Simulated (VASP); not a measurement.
These are LDA (Ceperley-Alder, Perdew-Zunger) with spin-orbit coupling, VASP's LDA PAW potentials (set 64) (plane waves; VASP) values and carry that method's errors.

VASP ran on this input.

### KPOINTS
```
K-points
0
gamma
 4 4 4
0 0 0
```

POSCAR:
```
BW2
2.7835850
 -1.0000000000   1.0000000000   0.8560687028
  1.0000000000  -1.0000000000   0.8560687028
  1.0000000000   1.0000000000  -0.8560687028
B W
2 4
Direct
  0.2395510000   0.2560190000  -0.0062260000
  0.7480770000   0.7595740000  -0.0042520000
  0.6833000000   0.8408810000   0.5402470000
  0.3496270000   0.1644950000   0.5099120000
  0.8143470000   0.3098670000   0.1275390000
  0.1650980000   0.6691640000   0.8327790000
```

**INCAR**
```
ALGO = Normal
EDIFF = 1E-6
ENCUT = 400
GGA_COMPAT = F
ISIF = 2
ISMEAR = 0
LASPH = T
LCHARG = F
LMAXMIX = 6
LNONCOLLINEAR = T
LORBIT = 11
LREAL = F
LSORBIT = T
LWAVE = F
MAGMOM = 18*0.0
NELM = 100
PREC = Accurate
SIGMA = 0.136
SYSTEM = BW2
```

POTCAR, in this order: B W_sv (LDA.64 set). Program: vasp_ncl.

Output

**OUTCAR**
```
 ion  position               nearest neighbor table
   1  0.240  0.256  0.994-   3 2.24   5 2.30   6 2.35   4 2.39   5 2.42   6 2.43   4 2.48   3 2.50
  LATTYP: Found a body centered tetragonal cell.
 ALAT       =     5.5671700000
 C/A-ratio  =     0.8560687028
 Subroutine PRICEL returns:
 Original cell was already a primitive cell.
 Subroutine GETGRP returns: Found  1 space group operations
The static configuration has the point symmetry C_1 .
The dynamic configuration has the point symmetry C_1 .
The overall configuration has the point symmetry C_1 .
 Subroutine INISYM returns: Found  1 space group operations
 Subroutine IBZKPT returns following result:
 Found     64 irreducible k-points:

 Following reciprocal coordinates:
            Coordinates               Weight
  0.000000  0.000000  0.000000      1.000000
  0.250000  0.000000  0.000000      1.000000
 -0.250000  0.000000  0.000000      1.000000
  0.250000  0.000000 -0.250000      1.000000
 -0.250000  0.000000  0.250000      1.000000
  0.000000  0.250000 -0.250000      1.000000
  0.000000 -0.250000  0.250000      1.000000
  0.000000  0.250000  0.000000      1.000000
  0.000000 -0.250000  0.000000      1.000000
  0.500000  0.000000  0.000000      1.000000
  0.500000  0.000000  0.500000      1.000000
  0.000000  0.500000  0.500000      1.000000
  0.000000  0.500000  0.000000      1.000000
  0.250000  0.250000  0.000000      1.000000
 -0.250000 -0.250000  0.000000      1.000000
  0.500000  0.000000 -0.250000      1.000000
  0.500000  0.000000  0.250000      1.000000
  0.250000  0.250000  0.500000      1.000000
 -0.250000 -0.250000  0.500000      1.000000
  0.000000  0.500000 -0.250000      1.000000
  0.000000  0.500000  0.250000      1.000000
  0.500000  0.250000 -0.000000      1.000000
  0.500000 -0.250000  0.000000      1.000000
 -0.250000  0.000000  0.500000      1.000000
  0.250000  0.000000  0.500000      1.000000
  0.250000  0.500000  0.250000      1.000000
 -0.250000  0.500000 -0.250000      1.000000
  0.000000 -0.250000 -0.250000      1.000000
  0.000000  0.250000  0.250000      1.000000
 -0.250000  0.500000  0.000000      1.000000
  0.250000  0.500000 -0.000000      1.000000
  0.000000  0.250000  0.500000      1.000000
  0.000000 -0.250000  0.500000      1.000000
  0.500000 -0.250000 -0.250000      1.000000
  0.500000  0.250000  0.250000      1.000000
  0.250000  0.000000  0.250000      1.000000
 -0.250000  0.000000 -0.250000      1.000000
 -0.250000  0.250000  0.000000      1.000000
  0.250000 -0.250000  0.000000      1.000000
  0.000000  0.000000  0.250000      1.000000
   k-points           NKPTS =     64   k-points in BZ     NKDIM =     64   number of bands    NBANDS=     74
   number of dos      NEDOS =    301   number of ions     NIONS =      6
   total plane-waves  NPLWV =  27000
   dimension x,y,z NGX =    30 NGY =   30 NGZ =   30
   dimension x,y,z NGXF=    60 NGYF=   60 NGZF=   60
   ions per type =               2   4
   PREC   = accura    normal or accurate (medium, high low for compatibility)
   ISTART =      0    job   : 0-new  1-cont  2-samecut
   ICHARG =      2    charge: 1-file 2-atom 10-const
   ISPIN  =      1    spin polarized calculation?
   LNONCOLLINEAR =      T non collinear calculations
   LSORBIT =      T    spin-orbit coupling
   INIWAV =      1    electr: 0-lowe 1-rand  2-diag
   ENCUT  =  400.0 eV  29.40 Ry    5.42 a.u.   7.50  7.50  7.50*2*pi/ulx,y,z
   NELM   =    100;   NELMIN=  2; NELMDL= -5     # of ELM steps
   EDIFF  = 0.1E-05   stopping-criterion for ELM
   LREAL  =      F    real-space projection
   NLSPLINE    = F    spline interpolate recip. space projectors
...
```

OSZICAR:
```
       N       E                     dE             d eps       ncg     rms          rms(c)
DAV:   1     0.772099926933E+03    0.77210E+03   -0.30199E+04  9504   0.164E+03
DAV:   2    -0.180871929808E+02   -0.79019E+03   -0.76988E+03  9520   0.568E+02
DAV:   3    -0.784507676373E+02   -0.60364E+02   -0.57457E+02 11094   0.146E+02
DAV:   4    -0.810566829264E+02   -0.26059E+01   -0.24911E+01 11384   0.255E+01
DAV:   5    -0.811308390672E+02   -0.74156E-01   -0.73503E-01 11536   0.408E+00    0.508E+01
DAV:   6    -0.760831954140E+02    0.50476E+01   -0.22871E+01 11552   0.245E+01    0.182E+01
DAV:   7    -0.757409123964E+02    0.34228E+00   -0.19975E+00 11422   0.935E+00    0.560E+00
DAV:   8    -0.756771900322E+02    0.63722E-01   -0.31295E-01 11824   0.569E+00    0.213E+00
DAV:   9    -0.756599946297E+02    0.17195E-01   -0.63792E-02 11976   0.246E+00    0.454E-01
DAV:  10    -0.756573024873E+02    0.26921E-02   -0.73735E-03 11340   0.813E-01    0.217E-01
DAV:  11    -0.756570687685E+02    0.23372E-03   -0.92337E-04 11638   0.319E-01    0.103E-01
DAV:  12    -0.756570349038E+02    0.33865E-04   -0.18557E-04 12084   0.119E-01    0.219E-02
DAV:  13    -0.756570330637E+02    0.18402E-05   -0.23286E-05 11348   0.472E-02    0.107E-02
DAV:  14    -0.756570328504E+02    0.21325E-06   -0.50158E-06 11406   0.246E-02
   1 F= -.75657033E+02 E0= -.75643351E+02  d E =-.273643E-01  mag=    -0.0000    -0.0000    -0.0000
```

OUTCAR:
```
------------------------ aborting loop because EDIFF is reached ----------------------------------------
  FORCE on cell =-STRESS in cart. coord.  units (eV):
  Direction    XX          YY          ZZ          XY          YZ          ZX
  --------------------------------------------------------------------------------------
  Total       -1.5396406     -0.7697229     -1.8140832     -0.3116084     -0.4367972      0.1579148
  in kB      -33.4001081    -16.6979400    -39.3537128     -6.7598605     -9.4756348      3.4257154
  external PRESSURE =     -29.8172536 kB  Pullay stress =       0.0000000 kB
  volume of cell :       73.86
      direct lattice vectors                 reciprocal lattice vectors
    -2.783585000  2.783585000  2.382940000     0.000000000  0.179624477  0.209824838
     2.783585000 -2.783585000  2.382940000     0.179624477  0.000000000  0.209824838
     2.783585000  2.783585000 -2.382940000     0.179624477  0.179624477  0.000000000
 POSITION                                       TOTAL-FORCE (eV/Angst)
 -----------------------------------------------------------------------------------
      2.81209      2.72041     -1.18719        -0.118304      1.330740      0.618227
      2.80375      2.73975      1.21983         0.056962      1.515582     -0.928761
      1.94246      1.06518      2.34466        -3.163253     -2.320443      0.770280
      0.90405      1.93471      0.01003         0.606816     -2.118175     -0.398482
     -1.04925      1.75928      2.37502         2.480131      1.491573      0.107930
      3.72122      0.91500      0.00353         0.137648      0.100723     -0.169195
 -----------------------------------------------------------------------------------
    total drift:                               -0.000164     -0.000478      0.000017
  FREE ENERGIE OF THE ION-ELECTRON SYSTEM (eV)
  ---------------------------------------------------
  free  energy   TOTEN  =       -75.6570328504 eV

  energy  without entropy=      -75.6296685507  energy(sigma->0) =      -75.64335070

 total charge

# of ion       s       p       d       tot
------------------------------------------
    1        0.673   1.154   0.000   1.827
    2        0.675   1.160   0.000   1.835
    3        2.383   6.376   3.512  12.271
    4        2.374   6.354   3.445  12.173
    5        2.377   6.374   3.500  12.250
    6        2.371   6.362   3.457  12.190
--------------------------------------------------
tot         10.852  27.780  13.914  52.546

 magnetization (x)

# of ion       s       p       d       tot
------------------------------------------
    1       -0.000  -0.000   0.000  -0.000
    2        0.000   0.000   0.000   0.000
    3       -0.000  -0.000  -0.000  -0.000
    4        0.000  -0.000   0.000   0.000
    5       -0.000   0.000  -0.000  -0.000
    6        0.000   0.000  -0.000  -0.000
--------------------------------------------------
tot          0.000   0.000  -0.000  -0.000

 magnetization (y)

# of ion       s       p       d       tot
------------------------------------------
    1        0.000   0.000   0.000   0.000
    2        0.000   0.000   0.000   0.000
    3       -0.000   0.000  -0.000  -0.000
    4       -0.000  -0.000  -0.000  -0.000
    5       -0.000   0.000  -0.000  -0.000
    6       -0.000   0.000  -0.000  -0.000
--------------------------------------------------
tot          0.000   0.000  -0.000  -0.000

 magnetization (z)

# of ion       s       p       d       tot
------------------------------------------
    1        0.000   0.000   0.000   0.000
    2        0.000   0.000   0.000   0.000
    3       -0.000  -0.000  -0.000  -0.000
    4        0.000   0.000   0.000   0.000
    5       -0.000  -0.000   0.000   0.000
    6       -0.000  -0.000   0.000   0.000
--------------------------------------------------
tot          0.000   0.000   0.000   0.000

 Ion:    1  E_soc:     -0.0001161

 Ion:    2  E_soc:     -0.0001168

 Ion:    3  E_soc:     -1.6234174

 Ion:    4  E_soc:     -1.6285921

 Ion:    5  E_soc:     -1.6243189

 Ion:    6  E_soc:     -1.6287819
```
(Selected blocks of OUTCAR.)

OUTCAR:
```
 val. band max:       11.3124609941   @ k =   0.5000  -0.2500   0.0000

 cond. band min:      11.3256363936   @ k =  -0.2500   0.5000   0.5000


 Fermi energy:        11.3199089420

 k-point     1 :       0.0000    0.0000    0.0000
  band No.  band energies     occupation
      1     -62.4141      1.00000
      2     -62.4141      1.00000
      3     -62.3285      1.00000
      4     -62.3285      1.00000
      5     -62.2224      1.00000
      6     -62.2224      1.00000
      7     -62.1975      1.00000
      8     -62.1975      1.00000
      9     -32.8728      1.00000
     10     -32.8728      1.00000
     11     -32.8680      1.00000
     12     -32.8680      1.00000
     13     -32.7351      1.00000
     14     -32.7351      1.00000
     15     -32.4386      1.00000
     16     -32.4386      1.00000
     17     -24.6144      1.00000
     18     -24.6144      1.00000
     19     -24.4533      1.00000
     20     -24.4533      1.00000
     21     -24.3541      1.00000
     22     -24.3541      1.00000
     23     -24.2361      1.00000
     24     -24.2361      1.00000
     25     -24.1302      1.00000
     26     -24.1302      1.00000
     27     -23.9451      1.00000
     28     -23.9451      1.00000
     29     -23.4446      1.00000
     30     -23.4446      1.00000
     31     -23.4018      1.00000
     32     -23.4018      1.00000
     33      -0.7552      1.00000
     34      -0.7552      1.00000
     35       3.0547      1.00000
     36       3.0547      1.00000
     37       5.3364      1.00000
     38       5.3364      1.00000
     39       6.4108      1.00000
     40       6.4108      1.00000
     41       6.6823      1.00000
     42       6.6823      1.00000
     43       6.9124      1.00000
     44       6.9124      1.00000
     45       6.9706      1.00000
     46       6.9706      1.00000
     47       7.8158      1.00000
     48       7.8158      1.00000
     49       8.0097      1.00000
     50       8.0097      1.00000
     51       8.1379      1.00000
...
```

At this cut-off the stress carries a Pulay error, which pulls relaxed volumes low.

The structure comes from a computed database's BW2 entry; how it stands against other phases isn't given here. The cell was not relaxed at this level, atoms are displaced from their ideal sites. The k-mesh is coarse (spacing up to 0.43 per Å, 2π included), so the numbers may not be converged in it. The run is one of a series of settings (GGA_COMPAT = .FALSE., LNONCOLLINEAR = .TRUE., LSORBIT = .TRUE., MAGMOM = 0.0 0.0 0.0 0.0 0.0 0.0 0.0 0.0 0.0 0.0 0.0 0.0 0.0 0.0 0.0 0.0 0.0 0.0, program vasp_ncl against the base run), some of them coarse on purpose.
